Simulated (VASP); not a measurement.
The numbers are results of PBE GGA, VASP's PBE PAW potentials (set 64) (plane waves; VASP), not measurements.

VASP ran on this input.

### KPOINTS
```
Automatic mesh
0
G
  3 3 2
0 0 0
```

**POSCAR**
```
TiTe
1
    4.5481170000     0.0000000000     0.0000000000
   -2.2740590000     3.9387850000     0.0000000000
    0.0000000000     0.0000000000     7.4487650000
Ti Te
2 2
Direct
  0.6703030000   0.3297590000   0.0080020000
  0.3422680000   0.6864740000   0.4977570000
  0.6573940000   0.3218690000   0.6167410000
  0.3300350000   0.6618980000   0.1279000000
```

### INCAR
```
! general
SYSTEM =TiTe
PREC   =Accurate
ENCUT  =300
LREAL  =.False.
LASPH  =.True.

! electronic loop
EDIFF  =1E-6
NELM   =100
ALGO   =Normal
LMAXMIX=4

! smearing
ISMEAR =-1
SIGMA  =0.05

! functional
GGA    =PE

! ions
ISIF   =2

! output
LWAVE  =.False.
LCHARG =.False.
```

POTCAR, in this order: Ti_sv Te (PBE.64 set). Program: vasp_std.

At this cut-off the stress carries a Pulay error, which pulls relaxed volumes low. Unless said otherwise, spin-orbit coupling is left out, though it shifts the bands of the heavy elements here.

Q: Estimate the energy per atom (σ→0), pressure, largest force, band gap (on the k-mesh).

A: 
| Property | Result |
|---|---|
| energy per atom (σ→0) | -5.471 eV/atom |
| band gap (on the k-mesh) | none (metal, semimetal or under 0.01 eV) |
| pressure | -3.37 GPa |
| largest force | 1.054 eV/Å |

File OSZICAR:
```
...
DAV:  11    -0.219263193415E+02   -0.38023E-03   -0.54966E-02   628   0.113E+00    0.446E-01
DAV:  12    -0.219267836487E+02   -0.46431E-03   -0.11064E-02   720   0.424E-01    0.137E-01
DAV:  13    -0.219270287375E+02   -0.24509E-03   -0.13329E-03   628   0.205E-01    0.538E-02
DAV:  14    -0.219270128853E+02    0.15852E-04   -0.36114E-04   640   0.113E-01    0.265E-02
DAV:  15    -0.219270203747E+02   -0.74894E-05   -0.37547E-05   588   0.349E-02    0.882E-03
DAV:  16    -0.219270217764E+02   -0.14016E-05   -0.57807E-06   400   0.950E-03    0.494E-03
DAV:  17    -0.219270220404E+02   -0.26403E-06   -0.20726E-06   382   0.806E-03
   1 F= -.21927022E+02 E0= -.21884656E+02  d E =-.847315E-01
```

The structure was generated: TiTe was put into an ordered model structure, which need not be its known phase. The cell was not relaxed at this level, atoms are displaced from their ideal sites. The run was not spin-polarised, so magnetic states, which could lie lower and change the gap, were not tried. The k-mesh is coarse (spacing up to 0.53 per Å, 2π included), so the numbers may not be converged in it.
